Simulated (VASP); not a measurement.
Method: PW91 GGA, VASP's PBE PAW potentials (set 64) (plane waves; VASP).

A VASP calculation is set up with these files.

File POSCAR:
```
PbI2
1
    2.3329921763    -4.0408611524    -0.0000000000
    2.3329921763     4.0408611524    -0.0000000000
   -0.0000000000     0.0000000000     7.6073668651
Pb I
1 2
Direct
  0.0000000000   1.0000000000   0.0000000000
  0.3333330000   0.6666670000   0.2451645929
  0.6666670000   0.3333330000   0.7548354071
```

### INCAR
```
SYSTEM = PbI2
PREC = Accurate
ENCUT = 520
EDIFF = 1E-7
NELM = 100
ALGO = Normal
LREAL = .FALSE.
LASPH = .TRUE.
ISMEAR = -5
GGA = 91
LMAXMIX = 4
LWAVE = .FALSE.
LCHARG = .TRUE.
LORBIT = 11
NEDOS = 601
ISIF = 2
LEFG = .TRUE.
```

KPOINTS:
```
Automatic mesh
0
Gamma
6 6 4
0 0 0
```

POTCAR, in this order: Pb_d I (PBE.64 set). Program: vasp_std.

Output

File OUTCAR:
```
 ion  position               nearest neighbor table
   1  0.000  0.000  0.000-   2 3.28   3 3.28   3 3.28   2 3.28   3 3.28   2 3.28
   2  0.333  0.667  0.245-   1 3.28   1 3.28   1 3.28
   3  0.667  0.333  0.755-   1 3.28   1 3.28   1 3.28
  LATTYP: Found a hexagonal cell.
 ALAT       =     4.6659844993
 C/A-ratio  =     1.6303883706
 Subroutine PRICEL returns:
 Original cell was already a primitive cell.
 Subroutine GETGRP returns: Found 12 space group operations
The static configuration has the point symmetry D_3d.
The dynamic configuration has the point symmetry D_3d.
 Subroutine INISYM returns: Found 12 space group operations
 Subroutine IBZKPT returns following result:
 Found     24 irreducible k-points:

 Following reciprocal coordinates:
            Coordinates               Weight
  0.000000  0.000000  0.000000      1.000000
  0.166667  0.000000  0.000000      6.000000
  0.333333  0.000000  0.000000      6.000000
  0.500000  0.000000  0.000000      3.000000
  0.166667  0.166667  0.000000      6.000000
  0.333333  0.166667  0.000000     12.000000
  0.333333  0.333333  0.000000      2.000000
  0.000000  0.000000  0.250000      2.000000
  0.166667  0.000000  0.250000      6.000000
  0.000000  0.166667  0.250000      6.000000
  0.333333  0.000000  0.250000      6.000000
  0.000000  0.333333  0.250000      6.000000
  0.500000  0.000000  0.250000      6.000000
  0.166667  0.166667  0.250000     12.000000
  0.333333  0.166667  0.250000     12.000000
 -0.166667  0.500000  0.250000     12.000000
  0.333333  0.333333  0.250000      4.000000
  0.000000  0.000000  0.500000      1.000000
  0.166667  0.000000  0.500000      6.000000
  0.333333  0.000000  0.500000      6.000000
  0.500000  0.000000  0.500000      3.000000
  0.166667  0.166667  0.500000      6.000000
  0.333333  0.166667  0.500000     12.000000
  0.333333  0.333333  0.500000      2.000000
   k-points           NKPTS =     24   k-points in BZ     NKDIM =     24   number of bands    NBANDS=     18
   number of dos      NEDOS =    601   number of ions     NIONS =      3
   total plane-waves  NPLWV =  77760
   dimension x,y,z NGX =    36 NGY =   36 NGZ =   60
   dimension x,y,z NGXF=    72 NGYF=   72 NGZF=  120
   ions per type =               1   2
   PREC   = accura    normal or accurate (medium, high low for compatibility)
   ISTART =      0    job   : 0-new  1-cont  2-samecut
   ICHARG =      2    charge: 1-file 2-atom 10-const
   ISPIN  =      1    spin polarized calculation?
   LNONCOLLINEAR =      F non collinear calculations
   LSORBIT =      F    spin-orbit coupling
   INIWAV =      1    electr: 0-lowe 1-rand  2-diag
   ENCUT  =  520.0 eV  38.22 Ry    6.18 a.u.   8.68  8.68 14.14*2*pi/ulx,y,z
   NELM   =    100;   NELMIN=  2; NELMDL= -5     # of ELM steps
   EDIFF  = 0.1E-06   stopping-criterion for ELM
   LREAL  =      F    real-space projection
   NLSPLINE    = F    spline interpolate recip. space projectors
   LMAXMIX     =    4 max onsite mixed and CHGCAR
   VOSKOWN=      0    Vosko Wilk Nusair interpolation
   EDIFFG = 0.1E-05   stopping-criterion for IOM
   NSW    =      0    number of steps for IOM
   NBLOCK =      1;   KBLOCK =      1    inner block; outer block
   IBRION =     -1    ionic relax: 0-MD 1-quasi-New 2-CG
   NFREE  =      0    steps in history (QN), initial steepest desc. (CG)
   ISIF   =      2    stress and relaxation
   ISYM   =      2    0-nonsym 1-usesym 2-fastsym
   TEIN   =    0.0    initial temperature
   TEBEG  =    0.0;   TEEND  =   0.0 temperature during run
   SMASS  =  -3.00    Nose mass-parameter (am)
   PSTRESS=    0.0 pullay stress
   NELECT =      28.0000    total number of electrons
   EFERMI =   0.00;   METHOD = LEGACY
...
```

**OSZICAR**
```
       N       E                     dE             d eps       ncg     rms          rms(c)
DAV:   1     0.234607143260E+03    0.23461E+03   -0.11618E+04   864   0.134E+03
DAV:   2     0.123786731477E+02   -0.22223E+03   -0.21799E+03  1038   0.323E+02
DAV:   3    -0.821507133247E+01   -0.20594E+02   -0.20491E+02  1076   0.106E+02
DAV:   4    -0.892169229547E+01   -0.70662E+00   -0.70584E+00  1164   0.254E+01
DAV:   5    -0.893567783358E+01   -0.13986E-01   -0.13985E-01  1074   0.278E+00    0.311E+00
DAV:   6    -0.869863788210E+01    0.23704E+00   -0.61518E-01  1036   0.649E+00    0.214E+00
DAV:   7    -0.869023025206E+01    0.84076E-02   -0.21598E-01  1028   0.282E+00    0.109E+00
DAV:   8    -0.869281767008E+01   -0.25874E-02   -0.25576E-02   902   0.155E+00    0.230E-01
DAV:   9    -0.869282044623E+01   -0.27761E-05   -0.42071E-03   994   0.527E-01    0.842E-02
DAV:  10    -0.869293126473E+01   -0.11082E-03   -0.52947E-04   914   0.213E-01    0.370E-02
DAV:  11    -0.869295918218E+01   -0.27917E-04   -0.68080E-05   974   0.548E-02    0.121E-02
DAV:  12    -0.869295855260E+01    0.62957E-06   -0.12787E-05  1076   0.266E-02    0.514E-03
DAV:  13    -0.869295877994E+01   -0.22734E-06   -0.16175E-06   912   0.686E-03    0.447E-03
DAV:  14    -0.869295874028E+01    0.39662E-07   -0.45723E-07   850   0.594E-03
   1 F= -.86929587E+01 E0= -.86929587E+01  d E =0.000000E+00
```

### OUTCAR
```
------------------------ aborting loop because EDIFF is reached ----------------------------------------
  FORCE on cell =-STRESS in cart. coord.  units (eV):
  Direction    XX          YY          ZZ          XY          YZ          ZX
  --------------------------------------------------------------------------------------
  Total        0.0015915      0.0015915      0.0136636      0.0000000      0.0000000      0.0000000
  in kB        0.0177772      0.0177772      0.1526248      0.0000000      0.0000000      0.0000000
  external PRESSURE =       0.0627264 kB  Pullay stress =       0.0000000 kB
  volume of cell :      143.43
      direct lattice vectors                 reciprocal lattice vectors
     2.332992176 -4.040861152  0.000000000     0.214317050 -0.123736001  0.000000000
     2.332992176  4.040861152  0.000000000     0.214317050  0.123736001  0.000000000
     0.000000000  0.000000000  7.607366865     0.000000000  0.000000000  0.131451528
  FREE ENERGIE OF THE ION-ELECTRON SYSTEM (eV)
  ---------------------------------------------------
  free  energy   TOTEN  =        -8.6929587403 eV

  energy  without entropy=       -8.6929587403  energy(sigma->0) =       -8.69295874

 total charge

# of ion       s       p       d       tot
------------------------------------------
    1        1.500   0.467   9.838  11.806
    2        1.517   2.764   0.009   4.290
    3        1.517   2.764   0.009   4.290
--------------------------------------------------
tot          4.535   5.995   9.855  20.386

 Electric field gradients after diagonalization (V/A^2)
 (convention: |V_zz| > |V_xx| > |V_yy|)
----------------------------------------------------------------------
 ion       V_xx      V_yy      V_zz     asymmetry (V_yy - V_xx)/ V_zz
----------------------------------------------------------------------
   1      -9.169    -9.167    18.336       0.000
   2       2.763     2.762    -5.525       0.000
   3       2.763     2.762    -5.525       0.000
```
(Selected blocks of OUTCAR.)

**OUTCAR**
```
 val. band max:        1.2509426010   @ k =   0.1667   0.0000   0.2500

 cond. band min:       3.6515843989   @ k =   0.0000   0.0000   0.5000


 Fermi energy:         1.2685474975

 k-point     1 :       0.0000    0.0000    0.0000
  band No.  band energies     occupation
      1     -14.6623      2.00000
      2     -14.6623      2.00000
      3     -14.6546      2.00000
      4     -14.6468      2.00000
      5     -14.6468      2.00000
      6     -10.3948      2.00000
      7      -9.8488      2.00000
      8      -5.3209      2.00000
      9       0.4952      2.00000
     10       0.4952      2.00000
     11       0.5238      2.00000
     12       0.6687      2.00000
     13       0.6693      2.00000
     14       0.6693      2.00000
     15       3.8045      0.00000
     16       4.6797      0.00000
     17       4.6797      0.00000
     18       7.4430      0.00000

 k-point     2 :       0.1667    0.0000    0.0000
  band No.  band energies     occupation
      1     -14.6697      2.00000
      2     -14.6603      2.00000
      3     -14.6525      2.00000
      4     -14.6476      2.00000
      5     -14.6452      2.00000
      6     -10.2903      2.00000
      7      -9.8004      2.00000
      8      -5.4205      2.00000
      9      -0.4236      2.00000
     10       0.1065      2.00000
     11       0.1639      2.00000
     12       0.7166      2.00000
     13       0.7604      2.00000
     14       1.1678      2.00000
     15       4.1972      0.00000
     16       4.6628      0.00000
     17       4.8764      0.00000
     18       7.9715      0.00000

 k-point     3 :       0.3333    0.0000    0.0000
  band No.  band energies     occupation
      1     -14.6851      2.00000
      2     -14.6586      2.00000
      3     -14.6523      2.00000
      4     -14.6446      2.00000
      5     -14.6398      2.00000
      6     -10.0400      2.00000
      7      -9.7203      2.00000
      8      -5.6777      2.00000
      9      -1.0698      2.00000
...
```

Without a dispersion term in the relaxation, distances and binding between the weakly bound layers, chains or molecules are unreliable, and so is what depends on them. Unless said otherwise, spin-orbit coupling is left out, though it shifts the bands of the heavy elements here.

The compound is PbI2 in the 1T layered structure. It was relaxed first, which changed the volume by +14 %.
